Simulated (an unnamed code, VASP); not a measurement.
# Cross-check of IrAu (IrAu in the L11 ordering) between VASP and the unnamed code

Wanted: the spread between two codes on one cell, functional and k mesh. The cell is generated by rule, not measured, and may not be a known phase. The cell is taken from a series of runs on this material, whose earlier steps may have relaxed, scaled, displaced or heated it; both programs get it as it stands.

Calculated with the unnamed code; plane waves, with VASP 6.6.1 beside it; PBE.

The structure was built from a prototype and need not be the compound's stable phase.

### Step 1. The starting structure

Symmetry: R-3m, No. 166, trigonal system. Conventional cell: a = 2.830 Å, b = 2.830 Å, c = 13.866 Å, α = 90.00°, β = 90.00°, γ = 120.00°. Au has 6 Au at 2.83 Å and 6 Ir at 2.83 Å nearest. Nearest to Ir lie 6 Ir at 2.83 Å and 6 Au at 2.83 Å. Farther neighbours are not listed.

### Step 2. The unnamed code: zone-centre phonons, PBE

The unnamed code runs on its default PAW (the set named soft_2) files.

Second derivatives magnify differences that forces hide, and they need a tight electronic threshold.

File input.yaml:

```yaml
crystal:
  lattice:
    - [4.0023306304, 2.0015366834, 2.0015366834]
    - [2.0015366834, 4.0023306304, 2.0015366834]
    - [2.0015366834, 2.0015366834, 4.0023306304]
  atoms:
    - { symbol: Au, position: [0.0, 0.0, 0.0] }
    - { symbol: Ir, position: [0.5, 0.5, 0.5] }
kpoints:
  mp_grid: { grid: [6, 6, 6] }
hamiltonian:
  xc: pbe
scf:
  occupations: { method: methfessel_paxton, width: 0.2 }
output:
  eigenvalues: true
phonons:
  method: dfpt
  qmesh: [2, 2, 2]
  temperatures: { t_max: 1000, t_step: 50 }
  qpath:
    path:
      - [[0.0, 0.0, 0.0], [0.5, 0.5, 0.5], [0.8125116, 0.1874884, 0.5]]
      - [[0.5, -0.1874884, 0.1874884], [0.5, 0.0, 0.0], [0.0, 0.0, 0.0], [0.3437442, -0.3437442, 0.0]]
      - [[0.6562558, 0.0, 0.3437442], [0.5, 0.0, 0.5], [0.0, 0.0, 0.0]]
    npoints: 10
```

Launch:

```
$ dft run input.yaml --threads 4 --pin off --max-ram 8192MiB --backend cpu --events-out ev --progress --plain --runs-dir out
```

Numbers of over 12 decimals in the logs are rounded to 6 here.

The program printed:

```text
Engine: dft, x86_64-unknown-linux-gnu
Pseudopotentials: kind: paw
Pseudopotential: Au, paw, valence charge 19, recommended cutoff 420 eV (normal), Au.paw
Pseudopotential: Ir, paw, valence charge 17, recommended cutoff 420 eV (normal), Ir.paw
Functional definition: PBE
  parameter kappa = 0.804
  parameter beta = 0.066725
  exchange = pbe_x(kappa = kappa, mu = beta*pi^2/3)
  correlation = pbe_c(beta = beta)
Crystal: 2 atoms, lattice volume = 32.047 Å³
Basis set: ecut = 420 eV, 633 PW (Γ), exchange–correlation on 72×72×72 points (8 copies of the dense FFT grid, shifted against one another)
Bands: 22, of which v1, the nominal top of the filled ones, is band 18 counted from 1 (17 counted from 0)
Symmetry: 12 space group operations
k-points: 32 of 216
Non-local potential: Au, projectors of the file, l = 0: 3, l = 1: 2, l = 2: 2, l = 3: 1
Non-local potential: Ir, projectors of the file, l = 0: 3, l = 1: 2, l = 2: 2, l = 3: 1
PAW form: soft (Blöchl's): semilocal exchange-correlation on the pseudo side does not see the compensation charge
PAW one-centre angular grid: Au, 590 points (default); XC on 64 Gauss nodes
PAW one-centre angular grid: Ir, 590 points (default); XC on 64 Gauss nodes
Initial density: superposition of atomic densities (neutral atoms: chi_scale 0, normalization atom), corrected by the library's trained network
Initial wavefunctions: pseudopotential atomic-orbital guess
Functional: x = pbe(κ = 0.804, μ = 0.219515), c = pbe(β = 0.066725)
SCF iter   1: F=—  HF=-25083.859627 eV  |F-HF|=—  |Δ(HF+E_count)|=         —  Δρ=9.77e-3  dr2=5.04e-2  ethr=1.77e-3  ⟨swp⟩=4.2  Hψ=2578  notcnv=0
preconditioner: auto → Kerker (q_TF=auto, 2.782 Å⁻¹)  [metal: Δε(μ)=0.057 eV  Ē_g=9.264 eV  σ=0.200 eV  W_gap=0.24  n_scr=16 (ndim 8)  ℏωp=29.3 eV  f_vac=0.000  D(μ)=2.88/eV (n_scr^D=28)]
SCF iter   2: F=—  HF=-25083.854281 eV  |F-HF|=—  |Δ(HF+E_count)|=   5.35e-3  S|Δr|=    0.00e0  Δρ=3.56e-3  dr2=4.76e-3  ethr=1.40e-4  ⟨swp⟩=1.0  Hψ=960  notcnv=0
SCF iter   3: F=—  HF=-25083.853770 eV  |F-HF|=—  |Δ(HF+E_count)|=   5.11e-4  S|Δr|=    0.00e0  Δρ=1.83e-3  dr2=1.22e-3  ethr=1.32e-5  ⟨swp⟩=1.0  Hψ=702  notcnv=0
SCF iter   4: F=—  HF=-25083.853495 eV  |F-HF|=—  |Δ(HF+E_count)|=   2.74e-4  S|Δr|=    0.00e0  Δρ=3.69e-4  dr2=9.74e-5  ethr=3.40e-6  ⟨swp⟩=2.3  Hψ=1094  notcnv=0
SCF iter   5: F=—  HF=-25083.853481 eV  |F-HF|=—  |Δ(HF+E_count)|=   1.47e-5  S|Δr|=    0.00e0  Δρ=1.22e-4  dr2=3.01e-6  ethr=2.71e-7  ⟨swp⟩=1.8  Hψ=855  notcnv=0
SCF iter   6: F=—  HF=-25083.853486 eV  |F-HF|=—  |Δ(HF+E_count)|=   5.63e-6  S|Δr|=    0.00e0  Δρ=1.69e-5  dr2=5.76e-8  ethr=8.36e-9  ⟨swp⟩=2.0  Hψ=975  notcnv=0
SCF iter   7: F=—  HF=-25083.853486 eV  |F-HF|=—  |Δ(HF+E_count)|=   1.22e-8  S|Δr|=    0.00e0  Δρ=2.83e-6  dr2=1.77e-9  ethr=1.60e-10  ⟨swp⟩=2.4  Hψ=1066  notcnv=0
SCF iter   8: F=—  HF=-25083.853486 eV  |F-HF|=—  |Δ(HF+E_count)|=  2.87e-10  S|Δr|=    0.00e0  Δρ=7.78e-7  dr2=1.92e-10  ethr=4.91e-12  ⟨swp⟩=2.7  Hψ=1240  notcnv=0
SCF iter   9: F=-25083.853486 eV  HF=-25083.853486 eV  |F-HF|=1.09e-11  |Δ(HF+E_count)|=  1.09e-11  S|Δr|=    0.00e0  Δρ=1.28e-7  dr2=4.39e-12  ethr=1.00e-12  ⟨swp⟩=4.3  Hψ=3090  notcnv=0
SCF 1 converged in 9 iterations: F = -25083.853486 eV  dr2 = 4.39e-12
  greatest PAW one-centre occupation: 1.000 electrons in one spin orbital (limit 2), on the Au atom at site 0 (counted from 0), in its partial waves of l = 0
Initial density: read from a saved state, or passed on in memory by an earlier SCF of this step, an earlier step, the calling program or the single point that the run made first
iter 1 solved again at ethr=3.15e-9 eV; its pass at ethr=3.10e-3 eV (dr2=1.13e-6 eV) is discarded
SCF iter   1: F=—  HF=-25083.853486 eV  |F-HF|=—  |Δ(HF+E_count)|=         —  Δρ=2.16e-7  dr2=1.16e-11  ethr=3.15e-9  ⟨swp⟩=4.3  Hψ=5086  notcnv=0
eigensolver tolerance schedule: the retry pair's looser diagonalisation over-reported the residual by 97317.33 of it (diagonalisation noise at 0.11 of the residual, at the tolerance the schedule requests for it); recorded, not acted on — ethr = c·dr2/N_el stays at c = 1.0e-1
preconditioner: auto → Kerker (q_TF=auto, 2.782 Å⁻¹)  [metal: Δε(μ)=0.038 eV  Ē_g=9.244 eV  σ=0.200 eV  W_gap=0.16  n_scr=16 (ndim 8)  ℏωp=29.3 eV  f_vac=0.000  D(μ)=3.54/eV (n_scr^D=48)]
SCF iter   2: F=-25083.853486 eV  HF=-25083.853486 eV  |F-HF|=7.28e-12  |Δ(HF+E_count)|=  3.75e-10  S|Δr|=    0.00e0  Δρ=1.04e-7  dr2=2.16e-12  ethr=1.00e-12  ⟨swp⟩=3.1  Hψ=2707  notcnv=0
SCF 2 converged in 2 iterations: F = -25083.853486 eV  dr2 = 2.16e-12
phonons: the bands overlap, so this run is a metal and interpolates without the dipole-dipole term. If the crystal is really an insulator or semiconductor, its LO-TO splitting is missing
NSCF: frozen V_eff on 32 k-points
WARN: eigensolver did not converge (k=4): 1 band(s) unlocked after 20 sweeps at ethr=1.00e-12 eV (storage-precision floor; scheduled 1.00e-12 eV) (lowest unlocked band 21, counted from 0; max residual 3.62e-5 eV among the unlocked bands, 3.62e-5 eV over every band; other slots of this pass that fall short are told together in one closing line; warning suppressed until the next SCF loop or pass starts)
WARN: eigensolver did not converge in 2 slots of this pass, the one above among them; of largest residual over every band (k=28): 1 band(s) unlocked (lowest unlocked band 21, counted from 0; max residual 1.71e-2 eV among the unlocked bands, 1.71e-2 eV over every band); of lowest unlocked band (k=4): band 21
NSCF: frozen V_eff on 68 k-points
DFPT response loops at q = (0, 0, 0) (fractional): preconditioner auto → Kerker (q_TF=auto, 2.782 Å⁻¹) (partly filled bands, converged f_vac=0.000); β = 1.00, the filter's whole step (`scf.mixing.beta` (0.50) is not read by the response loops under this deck's `scf.mixing.preconditioner`; to damp them name `kerker` or `kerker_dos`, under which they read `scf.mixing.beta`, and type it under 1.00, their step now; both keys bind the ground state too); Broyden in place of MSR1
NSCF: frozen V_eff on 224 k-points
DFPT response loops at q = (0, 0, -0.5) (fractional): mixed as the last ones told, above
NSCF: frozen V_eff on 224 k-points
DFPT response loops at q = (0, -0.5, -0.5) (fractional): mixed as the last ones told, above
NSCF: frozen V_eff on 136 k-points
DFPT response loops at q = (-0.5, -0.5, -0.5) (fractional): mixed as the last ones told, above
SCF converged after 9 iterations
Stability not checked: this state was not tested for a lower state beside it, because cold or Methfessel-Paxton smearing, or corrected tetrahedra, fill the levels in a way that the test cannot read (fill_not_monotonic; see scf.lower_state_search)
Free energy (F): -25083.853486 eV
Harris-Foulkes:  -25083.853486 eV  (|F-HF|=1.09e-11)
Internal energy: -25083.846065 eV  (E = F + TS)
E sigma→0 (E₀):  -25083.851631 eV
Entropy (-TS):   -0.007421 eV (-3.711 meV/atom)
Fermi energy:    21.914821 eV
--- Per-component energies (eV) ---
  E_band       = -316.134057
  E_kinetic    = 1226.087044
  E_local      = -2838.862818  (includes V_loc(G=0)·N_el)
  E_nonlocal   = 146.665813
  E_hartree    = 1158.412849
  E_xc         = -495.269629
  E_vxc        = -574.401343  (∫ρ·V_xc dr)
  E_paw        = -18929.562948  (= ΣΔE_a)
  E_vpaw       = -592.449989  (= ΣTr[D̂ρ^β])
  E_aug_tail   = 0.001510  (compensation charges beyond the density's cutoff)
  E_ewald      = -5351.317887
  E_smearing   = -0.007421  (= −TS)
  E_closure    = 0.000000  (closes the sum)
  Σ components = -25083.853486   (vs F -25083.853486, Δ=0.00e0)
--- Band table (eV; the first three rows and the last of 32) ---
  k-point 0: bands = [... 14 lower, 18.1775, 20.0978, 20.0978, 21.3538, 22.2004, 22.2004, 27.0829, 35.8524]
  k-point 1: bands = [... 14 lower, 18.4488, 19.3437, 19.9523, 20.5960, 21.8914, 24.6364, 27.3239, 35.9913]
  k-point 2: bands = [... 14 lower, 18.7361, 19.2360, 20.8824, 21.2401, 22.0990, 25.7633, 29.9520, 30.8165]
  k-point 31: bands = [... 14 lower, 18.8969, 18.8969, 19.4351, 19.4351, 21.5580, 21.5580, 34.1271, 34.9376]
--- Phonons (Γ-DFPT): 2 representative perturbations + reference (Σ response iterations 6) ---
  ASR residual: 1.043e-4 → 0.000e0 eV/Å²; symmetrization residual: 2.852e-5 eV/Å²
  ASR residual per site (eV/Å²): 5.81e-5 1.04e-4
  Γ frequencies (cm⁻¹): 0.00 0.00 0.00 92.32 92.32 183.86
--- Phonons (arbitrary-q DFPT): 4 irreducible q on the 2×2×2 mesh ---
  q = [0.0000, 0.0000, 0.0000] (star 1, of the zone-centre solve; hermiticity 9.41e-6, symmetrization 4.81e-13): -0.00 -0.00 0.00 92.32 92.32 183.86
  q = [0.0000, 0.0000, -0.5000] (star 3, 4 solved perturbations in 360 linear systems a pass and spin channel, the states on 112 of 216 k-point pairs; hermiticity 2.96e-6, symmetrization 1.05e-13): -76.81 89.36 93.89 99.72 107.57 177.64
  q = [0.0000, -0.5000, -0.5000] (star 3, 4 solved perturbations in 360 linear systems a pass and spin channel, the states on 112 of 216 k-point pairs; hermiticity 2.95e-6, symmetrization 7.91e-14): -113.79 72.56 94.66 116.76 140.61 191.36
  q = [-0.5000, -0.5000, -0.5000] (star 1, 2 solved perturbations on 68 of 216 k-point pairs; hermiticity 1.08e-12, symmetrization 1.95e-12): 44.77 44.77 65.63 65.63 117.56 129.85
  sum rule: each row above includes the acoustic sum rule's correction from the zone centre's row sums; it moved no ω² by more than (0.53 cm⁻¹)²
  mesh force constants: q→R imaginary residual 2.13e-17; ASR residual 1.043e-4 → 0.000e0 eV/Å²; symmetrization residual 5.329e-15 eV/Å²
  interpolated dispersion: 73 rows × 6 modes
  density of states and harmonic sums: on the 26×26×26 q-mesh, interpolated from the force constants of a 2×2×2 supercell (no non-analytic term)
  largest difference from the sums on the solved wave vectors: F 4.95e-2 eV, S 6.16e-5 and C_V 1.30e-5 eV/K
  zero-point energy: 0.033878 eV/cell   skipped modes (ω ≤ 0): 1594, of them read as no rigid motion or as one in doubt: 1591 (9.832e-1 modes/cell left out, lowest -113.79 cm⁻¹)   left out of the sums: 1.64e-1 of the cell's modes: C_V's classical limit lies that fraction below 3 k_B per atom; for a crystal, a wire or a layer, F and S can be off by more, and a phonons.interpolated_qmesh denser along its periods is the remedy for the sampling
```

It took 23 s on 4 threads of Intel Xeon 6975P-C (Granite Rapids), shared host.

(Part 1 of 2 ends here.)

[Lines on the potential files, build, host, timing and source positions are cut from VASP's logs without a mark.]

[Logs are printed without paths, hosts, clocks, repeated set-up lines and the standing remarks that a program may print on its own settings, such as how far it seeks lower states.]

[Hosts, paths, dates, database ids (printed as entryN), source tags and the programs' standing remarks are cut or masked in the printed files.]

[VASP runs that did not converge can be left out without a line of their own.]
